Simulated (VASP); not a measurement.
# CaPd2N2 with AM05: from relaxation to properties, part 2 of 5

Wanted: the relaxed cell of CaPd2N2 and its properties. The cell is invented: it takes the structure of a Materials Project entry for CaRu2N2 (space group 12 there), with some of its atoms replaced by other elements, volume scaled by an estimate. It may not be a known or stable phase.

VASP 6.6.1, plane waves and PAW; the level of theory is named at each step.

Still holding for the runs below: The k-mesh is coarse for a metal.

So far. Step 2 (Rough relaxation of the start cell): It ends with a largest force of 0.026 eV/Å and a pressure of -0.21 GPa.

## Step 3: Relaxing cell and atoms (AM05)

Level of this step: AM05; plane waves and PAW (Pd, Ca_sv, N); invented cell (VASP).

Properties are meant for the cell that this level of theory prefers, so cell and atoms are relaxed first (ISIF = 3) until forces and stress are small; EDIFFG sets the threshold.

Input file INCAR:

```
SYSTEM = CaPd2N2
PREC = Accurate
ENCUT = 520
EDIFF = 1E-06
NELM = 100
ISMEAR = -1
SIGMA = 0.05
LREAL = .FALSE.
ALGO = Normal
GGA = AM
NBANDS = 26
LORBIT = 11
LWAVE = .FALSE.
LCHARG = .FALSE.
KPAR = 2
IBRION = 2
NSW = 60
ISIF = 3
EDIFFG = -0.01
```

Input file POSCAR:

```
CaPd2N2
1.0
    2.7821895620     -1.6405947367      0.0188611972
    2.7821895620      1.6405947367      0.0188611972
   -0.0746107821      0.0000000000      6.9840706958
Pd Ca N
2 1 2
Direct
    0.3273414827      0.3273414827      0.1521884312
    0.6726585173      0.6726585173      0.8478115688
    0.0000000000      0.0000000000      0.5000000000
    0.3365836887      0.3365836887      0.7207489604
    0.6634163113      0.6634163113      0.2792510396
```

Input file KPOINTS:

```
Automatic mesh
0
Gamma
8 8 3
0 0 0
```

Potentials, in the order of the species: Pd, Ca_sv and N (PBE family, release 64).

The run is started by

```console
> mpirun -np 2 vasp_std
```

The program printed:

```text
[banner, memory and clock lines left out]
running    2 mpi-ranks, on    1 nodes
 distrk:  each k-point on    1 cores,    2 groups
 distr:  one band on    1 cores,    1 groups

 POSCAR found type information on POSCAR PdCaN
 POSCAR found :  3 types and       5 ions
 [... a notice as in an earlier step ...]

 LDA part: xc-table for (Slater+PW92), standard interpolation
 POSCAR, INCAR and KPOINTS ok, starting setup
 FFT: planning ... GRIDC
 FFT: planning ... GRID_SOFT
 FFT: planning ... GRID
 WAVECAR not read
 entering main loop
       N       E                     dE             d eps       ncg     rms          rms(c)
DAV:   1     0.322067810188E+03    0.32207E+03   -0.20987E+04  2964   0.155E+03
DAV:   2    -0.122389802962E+02   -0.33431E+03   -0.32604E+03  3258   0.394E+02
DAV:   3    -0.362215990238E+02   -0.23983E+02   -0.23577E+02  4806   0.968E+01
DAV:   4    -0.367823580535E+02   -0.56076E+00   -0.55797E+00  3834   0.136E+01
DAV:   5    -0.368033712300E+02   -0.21013E-01   -0.21000E-01  4308   0.218E+00    0.235E+01
DAV:   6    -0.333849030657E+02    0.34185E+01   -0.55667E+01  3788   0.585E+01    0.198E+01
DAV:   7    -0.298968429578E+02    0.34881E+01   -0.14369E+01  3408   0.333E+01    0.711E+00
DAV:   8    -0.300399636158E+02   -0.14312E+00   -0.26720E+00  3446   0.933E+00    0.298E+00
DAV:   9    -0.299765542863E+02    0.63409E-01   -0.16695E-01  4052   0.326E+00    0.782E-01
DAV:  10    -0.299765176729E+02    0.36613E-04   -0.33196E-02  3560   0.112E+00    0.352E-01
DAV:  11    -0.299767171076E+02   -0.19943E-03   -0.28110E-03  3780   0.407E-01    0.188E-01
DAV:  12    -0.299765808946E+02    0.13621E-03   -0.43128E-04  3568   0.176E-01    0.388E-02
DAV:  13    -0.299765784166E+02    0.24779E-05   -0.91872E-05  4374   0.621E-02    0.850E-03
DAV:  14    -0.299765784484E+02   -0.31805E-07   -0.63632E-06  3432   0.183E-02
   1 F= -.29976578E+02 E0= -.29965281E+02  d E =-.299766E+02
 curvature:   0.00 expect dE= 0.000E+00 dE for cont linesearch  0.000E+00
 trial: gam= 0.00000 g(F)=  0.234E-02 g(S)=  0.269E-02 ort = 0.000E+00 (trialstep = 0.100E+01)
 search vector abs. value=  0.503E-02
 bond charge predicted
       N       E                     dE             d eps       ncg     rms          rms(c)
DAV:   1    -0.299958090508E+02   -0.19231E-01   -0.10606E+00  2994   0.701E+00    0.910E-01
DAV:   2    -0.299829792155E+02    0.12830E-01   -0.92052E-02  3406   0.275E+00    0.536E-01
DAV:   3    -0.299793619336E+02    0.36173E-02   -0.10529E-02  3446   0.113E+00    0.279E-01
DAV:   4    -0.299786932259E+02    0.66871E-03   -0.44362E-03  3766   0.494E-01    0.112E-01
DAV:   5    -0.299787175606E+02   -0.24335E-04   -0.56516E-04  4334   0.136E-01    0.520E-02
DAV:   6    -0.299787226338E+02   -0.50732E-05   -0.19579E-04  4082   0.860E-02    0.261E-02
DAV:   7    -0.299787215390E+02    0.10949E-05   -0.24907E-05  3522   0.441E-02    0.769E-03
DAV:   8    -0.299787209799E+02    0.55908E-06   -0.85925E-06  3384   0.161E-02
   2 F= -.29978721E+02 E0= -.29967697E+02  d E =-.214253E-02
[... from here on, the cycles between the ionic steps are left out ...]
   3 F= -.29978773E+02 E0= -.29967715E+02  d E =-.219450E-02
   4 F= -.29980658E+02 E0= -.29969645E+02  d E =-.188546E-02
   5 F= -.29981043E+02 E0= -.29970051E+02  d E =-.226981E-02
   6 F= -.29981658E+02 E0= -.29970602E+02  d E =-.615611E-03
   7 F= -.29982190E+02 E0= -.29971000E+02  d E =-.114756E-02
   8 F= -.29982622E+02 E0= -.29971440E+02  d E =-.431362E-03
   9 F= -.29982728E+02 E0= -.29971557E+02  d E =-.537733E-03
  10 F= -.29982945E+02 E0= -.29971766E+02  d E =-.217260E-03
  11 F= -.29982995E+02 E0= -.29971809E+02  d E =-.266897E-03
 curvature:  -1.95 expect dE=-0.307E-03 dE for cont linesearch -0.154E-06
 trial: gam=-0.11346 g(F)=  0.135E-04 g(S)=  0.144E-03 ort = 0.176E-04 (trialstep = 0.476E+00)
 search vector abs. value=  0.204E-03
 bond charge predicted
       N       E                     dE             d eps       ncg     rms          rms(c)
DAV:   1    -0.299831602903E+02   -0.16496E-03   -0.89582E-03  2968   0.633E-01    0.745E-02
DAV:   2    -0.299830803866E+02    0.79904E-04   -0.56911E-04  3452   0.218E-01    0.425E-02
DAV:   3    -0.299830559927E+02    0.24394E-04   -0.64626E-05  3486   0.881E-02    0.223E-02
DAV:   4    -0.299830497238E+02    0.62689E-05   -0.31712E-05  3862   0.415E-02    0.789E-03
DAV:   5    -0.299830493850E+02    0.33886E-06   -0.33984E-06  3194   0.115E-02
  12 F= -.29983049E+02 E0= -.29971871E+02  d E =-.544388E-04
 trial-energy change:   -0.000054  1 .order   -0.000056   -0.000074   -0.000039
 step:   0.9929(harm=  0.9929)  dis= 0.00135  next Energy=   -29.983072 (dE=-0.773E-04)
 reached required accuracy - stopping structural energy minimisation
```

Run time: 5.6 min. Hardware: 2 MPI ranks of AMD EPYC 7R43, shared host; peak memory 0.44 GiB; 11 min of CPU time.

OUTCAR, selected parts (step 3):

```text
  LATTYP: Found a base centered monoclinic cell.
 ALAT       =     5.5645069876
 B/A-ratio  =     0.5896640045
 C/A-ratio  =     1.2551820374
 COS(beta)  =    -0.0039034172

The static configuration has the point symmetry C_2h.

 Found     57 irreducible k-points:

   k-points           NKPTS =     57   k-points in BZ     NKDIM =     57   number of bands    NBANDS=     26

   dimension x,y,z NGX =    24 NGY =   24 NGZ =   54
   dimension x,y,z NGXF=    48 NGYF=   48 NGZF=  108

   ENCUT  =  520.0 eV  38.22 Ry    6.18 a.u.   6.01  6.01 12.99*2*pi/ulx,y,z

   NELECT =      40.0000    total number of electrons

 E-fermi :   7.7775

 k-point     1 :       0.0000    0.0000    0.0000
  band No.  band energies     occupation
    ...
     14       3.8969      2.00000
     15       4.5574      2.00000
     16       5.2623      2.00000
     17       5.2647      2.00000
     18       7.7698      1.07749
     19       7.9761      0.03697
     20       8.6138      0.00000
     21       8.6148      0.00000
     22       8.9560      0.00000
     23       8.9565      0.00000
    ...

 k-point     2 :       0.1250    0.0000   -0.0000
  band No.  band energies     occupation
    ...
     14       3.8825      2.00000
     15       4.2764      2.00000
     16       5.2552      2.00000
     17       5.5869      2.00000
     18       7.0296      2.00000
     19       8.1384      0.00147
     20       8.4827      0.00000
     21       8.5840      0.00000
     22       8.9467      0.00000
     23       8.9809      0.00000
    ...

  Total        0.0284089      0.0371089     -0.0391535      0.0000000      0.0000000      0.0232321
  in kB        0.7153381      0.9344043     -0.9858857      0.0000000      0.0000000      0.5849842
  external PRESSURE =       0.2212856 kB  Pullay stress =       0.0000000 kB

  energy-cutoff  :      520.00
  volume of cell :       63.63
      direct lattice vectors                 reciprocal lattice vectors
     2.811034351 -1.622506322  0.023810920     0.177856850 -0.308165209  0.001607923
     2.811034351  1.622506322  0.023810920     0.177856850  0.308165209  0.001607923
    -0.063056979  0.000000000  6.974908475    -0.001214334  0.000000000  0.143360079

 POSITION                                       TOTAL-FORCE (eV/Angst)
 -----------------------------------------------------------------------------------
      1.86451      0.00000      1.08707        -0.003785      0.000000      0.003609
      3.69450      0.00000      5.93546         0.003785      0.000000     -0.003609
     -0.03153      0.00000      3.48745         0.000000      0.000000      0.000000
      1.82881      0.00000      5.04116        -0.003448      0.000000      0.006491
      3.73021      0.00000      1.98137         0.003448      0.000000     -0.006491
 -----------------------------------------------------------------------------------
    total drift:                               -0.000000      0.000000      0.000000

  FREE ENERGIE OF THE ION-ELECTRON SYSTEM (eV)
  ---------------------------------------------------
  free  energy   TOTEN  =       -29.9830493850 eV

  energy  without entropy=      -29.9606920785  energy(sigma->0) =      -29.97187073

 total charge
# of ion       s       p       d       tot
------------------------------------------
    1        0.469   0.623   8.434   9.525
    2        0.469   0.623   8.434   9.525
    3        2.042   5.880   0.408   8.330
    4        1.261   2.317   0.000   3.578
    5        1.261   2.317   0.000   3.578
--------------------------------------------------
tot          5.500  11.760  17.276  34.536

[... 2 parts as in an earlier step ...]

[... 7 further parts left out ...]
```

CONTCAR:

```
CaPd2N2
   1.00000000000000
     2.8110343506104924   -1.6225063216014803    0.0238109196112136
     2.8110343506104924    1.6225063216014803    0.0238109196112136
    -0.0630569788728959    0.0000000000000000    6.9749084749032102
  Pd              Ca              N
     2     1     2
Direct
     0.3333634696609448    0.3333634696609448    0.1535780478364635
     0.6666365303390550    0.6666365303390550    0.8464219521635363
     0.0000000000000000    0.0000000000000000    0.5000000000000000
     0.3333715550602731    0.3333715550602731    0.7204807333500528
     0.6666284449397268    0.6666284449397268    0.2795192666499473
```

Step by step:

| step | energy less that of the first step (eV) | largest force (eV/Å) | pressure (GPa) | volume (Å³) |
| --- | --- | --- | --- | --- |
| 1 | 0.0000 | 0.1488 | -0.57 | 63.76 |
| 2 | -0.0021 | 0.0546 | 0.73 | 63.34 |
| 3 | -0.0022 | 0.0611 | 0.59 | 63.40 |
| 4 | -0.0041 | 0.0487 | 0.19 | 63.58 |
| 5 | -0.0045 | 0.0634 | -0.07 | 63.71 |
| 6 | -0.0051 | 0.0410 | -0.09 | 63.69 |
| 7 | -0.0056 | 0.0589 | -0.11 | 63.66 |
| 8 | -0.0060 | 0.0400 | 0.14 | 63.58 |
| 9 | -0.0062 | 0.0224 | 0.41 | 63.48 |
| 10 | -0.0064 | 0.0059 | 0.23 | 63.55 |
| 11 | -0.0064 | 0.0092 | 0.12 | 63.60 |
| 12 | -0.0065 | 0.0074 | 0.02 | 63.63 |

| cell as run | before | after | change |
| --- | --- | --- | --- |
| a (Å) | 3.230 | 3.246 | +0.5 % |
| b (Å) | 3.230 | 3.246 | +0.5 % |
| c (Å) | 6.984 | 6.975 | -0.1 % |
| α (°) | 90.19 | 90.03 | -0.2 % |
| β (°) | 90.19 | 90.03 | -0.2 % |
| γ (°) | 61.05 | 59.98 | -1.7 % |
| volume (Å³/atom) | 12.75 | 12.73 | -0.2 % |

The atoms that moved most (Å, as changes of fractional coordinates times the final cell):

| atom | dx | dy | dz | length |
| --- | --- | --- | --- | --- |
| Pd2 | -0.034 | 0.000 | -0.010 | 0.035 |
| Pd1 | 0.034 | 0.000 | 0.010 | 0.035 |
| N4 | -0.018 | 0.000 | -0.002 | 0.018 |
| N5 | 0.018 | 0.000 | 0.002 | 0.018 |

The relaxed structure:

```xyz
5
Lattice="2.8110 -1.6225 0.0238 2.8110 1.6225 0.0238 -0.0631 0.0000 6.9749" Properties=species:S:1:pos:R:3 pbc="T T T"
Pd    1.8645    0.0000    1.0871
Pd    3.6945    0.0000    5.9355
Ca   -0.0315    0.0000    3.4875
N     1.8288    0.0000    5.0412
N     3.7302    0.0000    1.9814
```

This step gave:

| Item | Value |
| --- | --- |
| irreducible k-points | 57 |
| free energy (TOTEN) | -29.98 eV |
| energy at zero smearing | -29.97 eV |
| Fermi energy | 7.777 eV |
| pressure | 0.02213 GPa |
| SCF cycles over all ionic steps | 83 |

It ends with a largest force of 0.007 eV/Å and a pressure of 0.02 GPa.

(Part 2 of 5 ends here.)

[Lines on the potential files, build, host, timing and source positions are cut from VASP's logs without a mark.]

[Logs are printed without paths, hosts, clocks, repeated set-up lines and the standing remarks that a program may print on its own settings, such as how far it seeks lower states.]

[Hosts, paths, dates, database ids (printed as entryN), source tags and the programs' standing remarks are cut or masked in the printed files.]

[A measured line is paired with the nearest computed mode of its activity, which favours agreement.]

[In band tables of VASP the shares of atoms and orbitals are scaled to a sum of 1 inside the atoms' spheres.]
